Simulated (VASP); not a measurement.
# Rb4Sn2Au7 (R-3m) in VASP: single point with r2SCAN

Aim: the single point of Rb4Sn2Au7 with r2SCAN.

All numbers are computed with VASP 6.6.1; they aren't measurements. Logs are shortened: lines on timing, memory, paths and dates and some standing lists are left out, and cuts for length are marked.

## (1) The cell of the first run

The structure is trigonal, space group R-3m (No. 166). Conventional cell: a = 6.808 Å, b = 6.808 Å, c = 29.081 Å, α = 90.00°, β = 90.00°, γ = 120.00°. Within 3.4 Å of Au (site symmetry m) lie 1 Sn at 2.60 Å and 3 Au at 2.74 to 2.78 Å. Au (site symmetry -3m) has 6 Au at 2.74 Å within 3.6 Å. Sn (site symmetry 3m) has 3 Au at 2.60 Å and 1 Sn at 2.90 Å within 3.4 Å. Within 4.7 Å of Rb (site symmetry 3m) lie 9 Au at 3.59 to 3.98 Å and 4 Rb at 3.72 to 4.10 Å and 6 Sn at 4.02 to 4.43 Å. Within 4.9 Å of Rb (site symmetry 3m) lie 12 Au at 3.61 to 3.97 Å and 4 Rb at 3.72 to 4.08 Å and 4 Sn at 3.93 to 4.86 Å.

## (2) Single point, r2SCAN

POSCAR

```
Rb4Sn2Au7
1.0
    6.8083170000      0.0000000000      0.0000000000
   -3.4041580000      5.8961780000      0.0000000000
   -3.4041580000      1.9653890000      9.6935250000
Au Sn Rb
7 2 4
Direct
    0.7874700000      0.2125300000      0.7703100000
    0.7874700000      0.8046300000      0.7703100000
    0.1953700000      0.2125300000      0.7703100000
    0.2125300000      0.7874700000      0.2296900000
    0.8046300000      0.7874700000      0.2296900000
    0.2125300000      0.1953700000      0.2296900000
    0.0000000000      0.0000000000      0.0000000000
    0.4500800000      0.5499200000      0.3502400000
    0.5499200000      0.4500800000      0.6497600000
    0.1868400000      0.8131600000      0.5605200000
    0.8131600000      0.1868400000      0.4394800000
    0.3148200000      0.6851800000      0.9444600000
    0.6851800000      0.3148200000      0.0555400000
```

INCAR.step1

```
SYSTEM = Rb4Sn2Au7
PREC = Accurate
ENCUT = 550
ISMEAR = 1
SIGMA = 0.0118
LREAL = .False.
LASPH = .True.
NELM = 120
NBANDS = 82
GGA = PE
ALGO = Normal
EDIFF = 1E-5
LWAVE = .True.
LCHARG = .False.
GGA_COMPAT = .False.
KPAR = 4
```

INCAR.step2

```
SYSTEM = Rb4Sn2Au7
PREC = Accurate
ENCUT = 550
EDIFF = 1E-6
ISMEAR = 1
SIGMA = 0.0118
LREAL = .False.
LASPH = .True.
NELM = 120
ALGO = Normal
ISIF = 2
LWAVE = .False.
LCHARG = .False.
METAGGA = R2SCAN
LMIXTAU = .True.
NBANDS = 82
ISTART = 1
GGA_COMPAT = .False.
KPAR = 4
```

KPOINTS

```
regular mesh
0
Gamma
  5 5 5
  0 0 0
```

Potentials or basis: VASP PAW PBE potentials, release 64 (Au, Sn_d, Rb_sv).

The run is started by

```
> cat potpaw_PBE.64/Au/POTCAR potpaw_PBE.64/Sn_d/POTCAR potpaw_PBE.64/Rb_sv/POTCAR > POTCAR
> cp INCAR.step1 INCAR
> mpirun -np 4 vasp_std > vasp.out
> cp INCAR.step2 INCAR
> mpirun -np 4 vasp_std > vasp.out
```

OUTCAR:

```text
SYSTEM = Rb4Sn2Au7
   PREC = Accurate
   ENCUT = 550
   EDIFF = 1E-6
   ISMEAR = 1
   LREAL = .False.
   LASPH = .True.
   NELM = 120
   ISIF = 2
   METAGGA = R2SCAN
   ISTART = 1

 ion  position               nearest neighbor table
   1  0.787  0.213  0.770-   9 2.60   7 2.74   3 2.78   2 2.78  11 3.59  13 3.61  12 3.82  12 3.82
                            10 3.98  10 3.98
   2  0.787  0.805  0.770-   9 2.60   7 2.74   1 2.78   3 2.78  11 3.59  13 3.61  12 3.82  12 3.82
                            10 3.98  10 3.98
   3  0.195  0.213  0.770-   9 2.60   7 2.74   1 2.78   2 2.78  11 3.59  13 3.61  12 3.82  12 3.82
                            10 3.98  10 3.98
   4  0.213  0.787  0.230-   8 2.60   7 2.74   5 2.78   6 2.78  10 3.59  12 3.61  13 3.82  13 3.82
                            11 3.98  11 3.98
   5  0.805  0.787  0.230-   8 2.60   7 2.74   4 2.78   6 2.78  10 3.59  12 3.61  13 3.82  13 3.82
                            11 3.98  11 3.98
   6  0.213  0.195  0.230-   8 2.60   7 2.74   4 2.78   5 2.78  10 3.59  12 3.61  13 3.82  13 3.82
                            11 3.98  11 3.98
   7  0.000  0.000  0.000-   2 2.74   6 2.74   5 2.74   3 2.74   1 2.74   4 2.74  12 3.97  13 3.97
                            13 3.97  12 3.97  13 3.97  12 3.97
   8  0.450  0.550  0.350-   4 2.60   5 2.60   6 2.60   9 2.90  12 3.93  11 4.02  11 4.02  11 4.02
                            10 4.43  10 4.43  10 4.43
   9  0.550  0.450  0.650-   1 2.60   3 2.60   2 2.60   8 2.90  13 3.93  10 4.02  10 4.02  10 4.02
                            11 4.43  11 4.43  11 4.43
  10  0.187  0.813  0.561-   4 3.59   5 3.59   6 3.59  12 3.72   2 3.98   2 3.98   3 3.98   1 3.98
                             3 3.98   1 3.98   9 4.02   9 4.02   9 4.02  11 4.10  11 4.10  11 4.10
  11  0.813  0.187  0.439-   1 3.59   3 3.59   2 3.59  13 3.72   6 3.98   6 3.98   5 3.98   4 3.98
                             5 3.98   4 3.98   8 4.02   8 4.02   8 4.02  10 4.10  10 4.10  10 4.10
  12  0.315  0.685  0.944-   4 3.61   5 3.61   6 3.61  10 3.72   2 3.82   2 3.82   3 3.82   1 3.82
                             3 3.82   1 3.82   8 3.93   7 3.97   7 3.97   7 3.97  13 4.08  13 4.08
  13  0.685  0.315  0.056-   1 3.61   3 3.61   2 3.61  11 3.72   6 3.82   6 3.82   5 3.82   4 3.82
                             5 3.82   4 3.82   9 3.93   7 3.97   7 3.97   7 3.97  12 4.08  12 4.08

  LATTYP: Found a trigonal (rhomboedric) cell.
 ALAT       =    10.4601878132
 COS(alpha) =     0.7881780382

  Lattice vectors:

 A1 = (  -0.0000000000,  -3.9307890000,   9.6935250000)
 A2 = (   3.4041590000,   1.9653890000,   9.6935250000)
 A3 = (  -3.4041580000,   1.9653890000,   9.6935250000)

Analysis of symmetry for initial positions (statically):
=====================================================================
 Subroutine PRICEL returns:
 Original cell was already a primitive cell.

 Routine SETGRP: Setting up the symmetry group for a
 trigonal (rhombohedral) supercell.

 Subroutine GETGRP returns: Found 12 space group operations
 (whereof 12 operations were pure point group operations)
 out of a pool of 12 trial point group operations.

The static configuration has the point symmetry D_3d.

Analysis of symmetry for dynamics (positions and initial velocities):
=====================================================================
 Subroutine PRICEL returns:
 Original cell was already a primitive cell.

 Routine SETGRP: Setting up the symmetry group for a
 trigonal (rhombohedral) supercell.

 Subroutine GETGRP returns: Found 12 space group operations
 (whereof 12 operations were pure point group operations)
 out of a pool of 12 trial point group operations.

The dynamic configuration has the point symmetry D_3d.

 Subroutine INISYM returns: Found 12 space group operations
 (whereof 12 operations are pure point group operations),
 and found     1 'primitive' translations

----------------------------------------------------------------------------------------

                                     Primitive cell

  volume of cell :     389.1276

  direct lattice vectors                    reciprocal lattice vectors
     6.808317000  0.000000000  0.000000000     0.146879177  0.084800684  0.034387243
    -3.404158000  5.896178000  0.000000000     0.000000000  0.169601393 -0.034387151
    -3.404158000  1.965389000  9.693525000     0.000000000  0.000000000  0.103161647

  length of vectors
     6.808317000  6.808318933 10.460185110     0.173052394  0.173052329  0.103161647

  position of ions in fractional coordinates (direct lattice)
     0.787470000  0.212530000  0.770310000
     0.787470000  0.804630000  0.770310000
     0.195370000  0.212530000  0.770310000
     0.212530000  0.787470000  0.229690000
     0.804630000  0.787470000  0.229690000
     0.212530000  0.195370000  0.229690000
     0.000000000  0.000000000  0.000000000
     0.450080000  0.549920000  0.350240000
     0.549920000  0.450080000  0.649760000
     0.186840000  0.813160000  0.560520000
     0.813160000  0.186840000  0.439480000
     0.314820000  0.685180000  0.944460000
     0.685180000  0.314820000  0.055540000

  ion indices of the primitive-cell ions
   primitive index   ion index
                 1           1
                 2           2
                 3           3
                 4           4
                 5           5
                 6           6
                 7           7
                 8           8
                 9           9
                10          10
                11          11
                12          12
                13          13

----------------------------------------------------------------------------------------

 KPOINTS: regular mesh

Automatic generation of k-mesh.
 Grid dimensions read from file:
 generate k-points for:    5    5    5

 Generating k-lattice:

  Cartesian coordinates                     Fractional coordinates (reciprocal lattice)
     0.029375835  0.016960137  0.006877449     0.200000000  0.000000000 -0.000000000
     0.000000000  0.033920279 -0.006877430     0.000000000  0.200000000  0.000000000
     0.000000000  0.000000000  0.020632329     0.000000000  0.000000000  0.200000000

  Length of vectors
     0.034610479  0.034610466  0.020632329

  Shift w.r.t. Gamma in fractional coordinates (k-lattice)
     0.000000000  0.000000000  0.000000000

 Subroutine IBZKPT returns following result:
 ===========================================

 Found     19 irreducible k-points:

 Following reciprocal coordinates:
            Coordinates               Weight
  0.000000  0.000000  0.000000      1.000000
  0.200000 -0.000000  0.000000      6.000000
  0.400000 -0.000000  0.000000      6.000000
  0.200000  0.200000  0.000000      6.000000
  0.400000  0.200000  0.000000     12.000000
 -0.400000  0.200000 -0.000000     12.000000
[... 11 lines left out ...]
  0.000000  0.000000  0.400000      2.000000
  0.200000 -0.000000  0.400000      6.000000
   k-points           NKPTS =     19   k-points in BZ     NKDIM =     19   number of bands    NBANDS=     82
   number of dos      NEDOS =    301   number of ions     NIONS =     13
   total plane-waves  NPLWV = 233280
   dimension x,y,z NGX =    54 NGY =   54 NGZ =   80
   dimension x,y,z NGXF=   108 NGYF=  108 NGZF=  160
   ions per type =               7   2   4
   NGX,Y,Z   is equivalent  to a cutoff of  13.19, 13.19, 12.71 a.u.
   NGXF,Y,Z  is equivalent  to a cutoff of  26.37, 26.37, 25.43 a.u.
 SYSTEM =  Rb4Sn2Au7
   PREC   = accura    normal or accurate (medium, high low for compatibility)
   ISTART =      1    job   : 0-new  1-cont  2-samecut
   ICHARG =      0    charge: 1-file 2-atom 10-const
   ISPIN  =      1    spin polarized calculation?
   LNONCOLLINEAR =      F non collinear calculations
   LSORBIT =      F    spin-orbit coupling
   LASPH  =      T    aspherical Exc in radial PAW
   ENCUT  =  550.0 eV  40.42 Ry    6.36 a.u.  13.02 13.02 20.00*2*pi/ulx,y,z
   NELM   =    120;   NELMIN=  2; NELMDL=  0     # of ELM steps
   EDIFF  = 0.1E-05   stopping-criterion for ELM
   LREAL  =      F    real-space projection
   EDIFFG = 0.1E-04   stopping-criterion for IOM
   NSW    =      0    number of steps for IOM
   IBRION =     -1    ionic relax: 0-MD 1-quasi-New 2-CG
   NFREE  =      0    steps in history (QN), initial steepest desc. (CG)
   ISIF   =      2    stress and relaxation
   ISYM   =      2    0-nonsym 1-usesym 2-fastsym
   POTIM  = 0.5000    time-step for ionic-motion
   TEBEG  =    0.0;   TEEND  =   0.0 temperature during run
   PSTRESS=    0.0 pullay stress
   NELECT =     141.0000    total number of electrons
   NUPDOWN=      -1.0000    fix difference up-down
   EMIN   =  10.00;   EMAX   =-10.00  energy-range for DOS
   EFERMI =   0.00;   METHOD = LEGACY
   ISMEAR =     1;   SIGMA  =   0.01  broadening in eV -4-tet -1-fermi 0-gaus
   EFERMI_NEDOS =   21; number of points for ismear=-14 and -15
   IALGO  =     38    algorithm
   IMIX   =      4    mixing-type and parameters
     AMIX     =   0.40;   BMIX     =  1.00
     AMIX_MAG =   1.60;   BMIX_MAG =  1.00
  volume/ion in A,a.u.               =      29.93       202.00
  Fermi-wavevector in a.u.,A,eV,Ry     =   1.167124  2.205545 18.533577  1.362180
  Thomas-Fermi vector in A             =   2.303629
   LORBIT       =      0    0 simple, 1 ext, 2 COOP (PROOUT), +10 PAW based schemes
   METAGGA = R2SCAN    functional components
   LHFCALC =     F    Hartree Fock is set to
   AEXX    =    0.0000 exact exchange contribution
   IVDW    =     0    specifies the selected vdW correction
   LEPSILON=     F    determine dielectric tensor
   LRPA    =     F    only Hartree local field effects (RPA)
 non-spin polarized calculation
 Methfessel and Paxton  Order N= 1 SIGMA  =   0.01
  energy-cutoff  :      550.00
  volume of cell :      389.13
 maximum number of plane-waves:     11421
 NGX is ok and might be reduce to    54
   NGX = 27   NGY = 27   NGZ = 39

 number of electron     140.9999990 magnetization

 Free energy of the ion-electron system (eV)
  ---------------------------------------------------
  ext. energy  EPLUGINS =         0.00000000
  ---------------------------------------------------
  free energy    TOTEN  =      -464.41914420 eV

  energy without entropy =     -464.41890818  energy(sigma->0) =     -464.41906553

 E-fermi :   4.3497     XC(G=0):  -9.7462

 val. band max:        4.3100309134   @ k =   0.2000  -0.2000   0.2000
 cond. band min:       4.3508844403   @ k =   0.4000  -0.0000   0.2000
 fundamental gap:      0.0408535269
 Fermi energy:         4.3497438193

 k-point     1 :       0.0000    0.0000    0.0000
  band No.  band energies     occupation
      1     -24.9552      2.00000
      2     -24.9253      2.00000
      3     -24.7648      2.00000
      4     -24.7323      2.00000
      5     -17.8166      2.00000
      6     -17.7353      2.00000
[... 74 lines left out ...]
     81       7.8030      0.00000
     82       8.2767      0.00000

 k-point     2 :       0.2000   -0.0000    0.0000
  band No.  band energies     occupation
      1     -24.9527      2.00000
      2     -24.9278      2.00000
      3     -24.7620      2.00000
      4     -24.7351      2.00000
      5     -17.8166      2.00000
      6     -17.7355      2.00000
[... 74 lines left out ...]
     81       7.8163      0.00000
     82       8.3561      0.00000
[... 1358 lines left out ...]
     81       7.0527      0.00000
     82       8.3634      0.00000

 k-point    19 :       0.2000   -0.0000    0.4000
  band No.  band energies     occupation
      1     -24.9525      2.00000
      2     -24.9280      2.00000
      3     -24.7619      2.00000
      4     -24.7352      2.00000
      5     -17.8166      2.00000
      6     -17.7355      2.00000
[... 74 lines left out ...]
     81       7.6866      0.00000
     82       8.4373      0.00000

------------------------ aborting loop because EDIFF is reached ----------------------------------------

  FORCE on cell =-STRESS in cart. coord.  units (eV):
  Direction    XX          YY          ZZ          XY          YZ          ZX
  --------------------------------------------------------------------------------------
  -------------------------------------------------------------------------------------
  Total        1.9739908      1.9739925      2.1109356      0.0000002     -0.0000008      0.0000001
  in kB        8.1276241      8.1276311      8.6914748      0.0000007     -0.0000033      0.0000003
  external PRESSURE =       8.3155767 kB  Pullay stress =       0.0000000 kB

 VOLUME and BASIS-vectors are now :
 -----------------------------------------------------------------------------
  energy-cutoff  :      550.00
  volume of cell :      389.13
      direct lattice vectors                 reciprocal lattice vectors
     6.808317000  0.000000000  0.000000000     0.146879177  0.084800684  0.034387243
    -3.404158000  5.896178000  0.000000000     0.000000000  0.169601393 -0.034387151
    -3.404158000  1.965389000  9.693525000     0.000000000  0.000000000  0.103161647

 POSITION                                       TOTAL-FORCE (eV/Angst)
 -----------------------------------------------------------------------------------
      2.01560      2.76707      7.46702        -0.002185      0.001262     -0.028431
      0.00000      6.25820      7.46702        -0.000000     -0.002523     -0.028431
     -2.01560      2.76707      7.46702         0.002185      0.001262     -0.028431
     -2.01560      5.09449      2.22651         0.002185     -0.001262      0.028431
      2.01560      5.09449      2.22651        -0.002185     -0.001262      0.028431
      0.00000      1.60337      2.22651         0.000000      0.002523      0.028431
      0.00000      0.00000      0.00000         0.000000      0.000000     -0.000000
      0.00000      3.93078      3.39506         0.000000     -0.000000      0.134006
      0.00000      3.93078      6.29846        -0.000000      0.000000     -0.134006
     -3.40416      5.89618      5.43341         0.000000     -0.000000      0.022927
      3.40416      1.96539      4.26011        -0.000000      0.000000     -0.022927
     -3.40416      5.89617      9.15515         0.000000     -0.000000      0.005902
      3.40416      1.96539      0.53838        -0.000000      0.000000     -0.005902
 -----------------------------------------------------------------------------------
    total drift:                                0.000000      0.000000     -0.000000

  FREE ENERGIE OF THE ION-ELECTRON SYSTEM (eV)
  ---------------------------------------------------
  free  energy   TOTEN  =      -464.4191442005 eV

  energy  without entropy=     -464.4189081837  energy(sigma->0) =     -464.41906553
```

It took 23 min on 4 MPI ranks of Intel Xeon Platinum 8259CL at 2.50GHz (Skylake/Cascade Lake), shared host; peak memory 0.94 GiB.

Results:

* Free energy: -464.4191 eV
* Pressure: 0.8 GPa
* Largest force: 0.134 eV/Å
* Band gap on the k mesh: zero (an odd number of electrons rules out a gap without spin polarisation)

Forces in eV/Å, atoms in the order of the input:
```
Au  -0.002  0.001 -0.028
Au   0.000 -0.003 -0.028
Au   0.002  0.001 -0.028
Au   0.002 -0.001  0.028
Au  -0.002 -0.001  0.028
Au   0.000  0.003  0.028
Au   0.000  0.000  0.000
Sn   0.000  0.000  0.134
Sn   0.000  0.000 -0.134
Rb   0.000  0.000  0.023
Rb   0.000  0.000 -0.023
Rb   0.000  0.000  0.006
Rb   0.000  0.000 -0.006
```

Levels at points of the mesh, in eV from the Fermi level:
```
           k point  band 69  band 70  band 71  band 72  band 73  band 74
(0.00, 0.00, 0.00)    -1.62    -1.62    -0.33    -0.29    -0.29     0.84
```

Caveat: the PAW data sets were made with another functional, which shifts forces and pressure a little; spin-orbit coupling is left out, which moves the levels of the heavy elements.

The gap in the log of VASP goes by the Fermi energy; the results here count the filled bands.